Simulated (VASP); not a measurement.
B2P3: single point with PBE

System: B2P3.

```
P B
1.0
     7.01415    0.07014   -0.00487
     0.07014    7.22270    0.05396
    -0.00487    0.05396    7.24533
P B
15 10
Cartesian
  2.3244 5.2251 5.1345
  4.4978 7.1466 6.2010
  4.3184 2.5140 1.2969
  0.8116 0.4681 5.8510
  4.0489 6.9382 2.7384
  5.9475 6.4627 1.4211
  6.3559 1.9580 6.4730
  3.6649 4.7721 3.3999
  0.8351 5.2207 3.4564
  0.3584 1.5653 2.8794
  2.3859 6.6853 1.1516
  1.2455 2.5983 1.1545
  5.7539 4.1836 4.0676
  2.6807 1.6923 5.7873
  1.2190 3.3741 5.4583
  5.2881 0.8328 0.3070
  4.6440 3.3730 5.8926
  5.5708 2.3830 3.0765
  3.3421 5.7322 -0.3326
  0.6210 6.9476 2.3949
  5.9516 4.6308 0.3786
  0.1743 3.5174 -0.1262
  4.3239 4.1816 0.0439
  1.8635 1.0951 0.1613
  5.1314 2.3404 4.7749
```

```
Program             : VASP 6.6.1
Task                : single point
Functional          : PBE
Potentials or basis : VASP PAW PBE potentials, release 64 (P, B)
Cutoff              : 520 eV
k mesh              : 1 × 1 × 1, shifted
Occupations         : fermi-dirac, width 0.05 eV
Spin                : no spin polarisation
```

```
Pressure               : -1.7 GPa
Largest force          : 1.862 eV/Å
Band gap on the k mesh : zero (an odd number of electrons rules out a gap without spin polarisation)
```

Forces in eV/Å, atoms in the order of the input:
```
P    0.262  0.491  0.501
P   -0.134 -0.255 -0.731
P    0.725 -0.623  0.393
P    0.337 -0.623 -0.209
P    0.242 -0.821 -0.405
P    0.018  0.660 -0.802
P   -0.450  0.754 -0.394
P    0.022  0.351  0.018
P   -0.401  0.699 -0.614
P    0.096  0.643  0.191
P   -0.501  0.949 -0.200
P    0.761 -0.432  0.852
P   -0.085 -0.079  0.065
P    0.512 -0.315 -0.289
P    0.342  0.266 -0.507
B   -0.973  0.107  1.046
B   -0.010  0.466 -0.016
B   -0.305  0.461  0.723
B   -0.280 -1.403  0.594
B    0.032 -1.861  0.039
B   -0.524  0.730 -0.141
B   -0.297 -0.112  0.498
B    0.308  0.102 -0.615
B    0.050 -0.088  0.838
B    0.255 -0.065 -0.835
```

Stress tensor (GPa, compression positive):
```
-1.13  1.77 -0.40
 1.77 -2.59 -1.71
-0.40 -1.71 -1.48
```

Levels at points of the mesh, in eV from the Fermi level:
| k point | band 49 | band 50 | band 51 | band 52 | band 53 | band 54 | band 55 | band 56 | band 57 | band 58 |
| --- | --- | --- | --- | --- | --- | --- | --- | --- | --- | --- |
| (0.25, 0.25, 0.25) | -1.25 | -1.10 | -0.94 | -0.21 | 0.00 | 0.48 | 0.87 | 1.07 | 1.23 | 1.66 |

Wall time 2 min on 1 thread of Intel Xeon 8259CL, on a shared host, peak memory 0.39 GiB.

Caveat: the k points lie up to 0.90 Å⁻¹ apart, too coarse for converged energies and pressures of a metal; the atoms stand as in a frame of molecular dynamics.
